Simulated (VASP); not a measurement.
Level of theory: PW91 GGA, VASP's PBE PAW potentials (set 64) (plane waves; VASP).

The input files of a VASP run:

### POSCAR
```
HgS
1
    0.0000000000     3.0021660721     3.0021660721
    3.0021660721     0.0000000000     3.0021660721
    3.0021660721     3.0021660721     0.0000000000
Hg S
1 1
Direct
  0.0000000000   0.0000000000   0.0000000000
  0.2500000000   0.2500000000   0.2500000000
```

### INCAR
```
SYSTEM = HgS
PREC = Accurate; ENCUT = 520; LREAL = .FALSE.
LASPH = .TRUE.
EDIFF = 1E-7; NELM = 100; ALGO = Normal
LMAXMIX = 6
ISMEAR = 1; SIGMA = 0.1
GGA = 91
ISIF = 2
LWAVE = .FALSE.; LCHARG = .FALSE.
```

### KPOINTS
```
Automatic mesh
0
Gamma
11 11 11
0 0 0
```

POTCAR, in this order: Hg S (PBE.64 set). Program: vasp_std.

### Question
What will the output report for the number of irreducible k-points (NKPTS), largest plane-wave count, number of space-group operations, FFT grid (NGX, NGY, NGZ)?

### Answer

The number of irreducible k-points (NKPTS) is 56 and the largest plane-wave count is 1470. The number of space-group operations is 24. The FFT grid (NGX, NGY, NGZ) is 32 × 32 × 32.

The compound is HgS in the zinc blende structure, metacinnabar; cinnabar is the stable form. It was relaxed first, which changed the volume by +8 %.
